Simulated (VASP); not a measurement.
A convergence study with VASP on Sc (hcp): one setting is varied, all else stays as given below, so the limit is that of these other settings. The cell's lengths are 1 % over those of the tabulated start and one atom is moved, so it is off equilibrium.

```
CELL_PARAMETERS angstrom
      1.67155    -2.89521     0.00000
      1.67155     2.89521     0.00000
      0.00000     0.00000     5.32270
ATOMIC_POSITIONS crystal
  Sc 0.33333 0.66667 0.25000
  Sc 0.68479 0.35146 0.75000
```

These are PBE GGA, VASP's PBE PAW potentials (set 64) (plane waves; VASP) values and carry that method's errors. The tightest run used: 850 eV cut-off, 14×14×8 Γ-centred mesh, first-order Methfessel-Paxton smearing of 0.10 eV, potentials Sc_sv.

### Question
The settings run are ENCUT = 150; ENCUT = 200; ENCUT = 250; ENCUT = 300; ENCUT = 350; ENCUT = 400; ENCUT = 450; ENCUT = 500; ENCUT = 550; ENCUT = 600; ENCUT = 650; ENCUT = 700; ENCUT = 750; ENCUT = 800; ENCUT = 850. From which on does the energy per atom stay within 0.01 eV/atom of the tightest run?

### Answer
From ENCUT = 250 on: it is off by 0.0017 there and by no more than 0.01 in any finer run, while ENCUT = 200 is off by 0.0481.
```tsv
setting	E (eV/atom)	pressure (GPa)	largest force (eV/Å)	plane waves	difference judged (eV/atom)
ENCUT = 150	-5.3064	-100.24	0.078	227	0.9321
ENCUT = 200	-6.1904	-11.37	0.080	342	0.0481
ENCUT = 250	-6.2368	-2.55	0.078	494	0.0017
ENCUT = 300	-6.2377	-2.65	0.078	640	0.0008
ENCUT = 350	-6.2374	-2.50	0.077	782	0.0011
ENCUT = 400	-6.2379	-2.28	0.078	965	0.0006
ENCUT = 450	-6.2380	-2.23	0.078	1134	0.0005
ENCUT = 500	-6.2382	-2.23	0.078	1326	0.0003
ENCUT = 550	-6.2383	-2.20	0.078	1534	0.0001
ENCUT = 600	-6.2384	-2.17	0.078	1747	0.0000
ENCUT = 650	-6.2384	-2.17	0.078	1955	0.0001
ENCUT = 700	-6.2384	-2.18	0.078	2189	0.0001
ENCUT = 750	-6.2385	-2.18	0.078	2430	0.0000
ENCUT = 800	-6.2385	-2.18	0.078	2689	0.0000
ENCUT = 850	-6.2385	-2.17	0.078	2922	0.0000
```

Left out are rungs that failed or repeat a setting and relaxations that didn't move; long series are thinned to 24 rows.

The compound is Sc in the hcp structure. The cell was not relaxed at this level, it is distorted from the ideal structure.
